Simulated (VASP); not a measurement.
Input of a VASP 6.6.1 run:

INCAR

```
  ALGO = Fast
  EDIFF = 1E-7
  ENCUT = 520
  GGA = PS
  ISIF = 2
  ISMEAR = 0
  ISPIN = 2
  LASPH = T
  LCHARG = F
  LMAXMIX = 6
  LORBIT = 11
  LREAL = F
  LWAVE = F
  MAGMOM = 1.12 0
  NBANDS = 20
  NELM = 150
  PREC = Accurate
  SIGMA = 0.05
```

The input KPOINTS:

```
k-points
0
Gamma
  10 10 10
```

The input POSCAR:

```
PrC
1.0
    3.0046563370      0.0000000000      0.0000000000
    0.0000000000      3.0046563370      0.0000000000
    0.0000000000      0.0000000000      3.0046563370
Pr C
1 1
Direct
    0.0000000000      0.0000000000      0.0000000000
    0.5000000000      0.5000000000      0.5000000000
```

Potentials or basis: VASP PAW PBE potentials, release 64 (Pr, C).

Run with:

```console
$ cat potpaw_PBE.64/Pr/POTCAR potpaw_PBE.64/C/POTCAR > POTCAR
$ mpirun -np 1 vasp_std > vasp.out
```

(1) What does it give for the band gap on the k mesh?

(2) What does it give for the site moments?

(3) Estimate the net moment.

(4) Predict the pressure.

Answers

(1) none (metal or under the smearing width).

(2) Pr -1.04; C +0.15 μB.

(3) -0.92 μB per cell.

(4) 0.5 GPa.

Caveat: the magnetic or orbital state may not be the lowest; the PAW data sets were made with another functional, which shifts forces and pressure a little; spin-orbit coupling is left out, which moves the levels of the heavy elements; without U or exact exchange the f levels are misplaced, which can close gaps and shift moments and volumes.

Run time: the PBEsol single point behind this (2 atoms in its input) took 4.1 min of wall time on one MPI rank of Intel Xeon Platinum 8259CL (Skylake/Cascade Lake). The host was shared with other jobs.
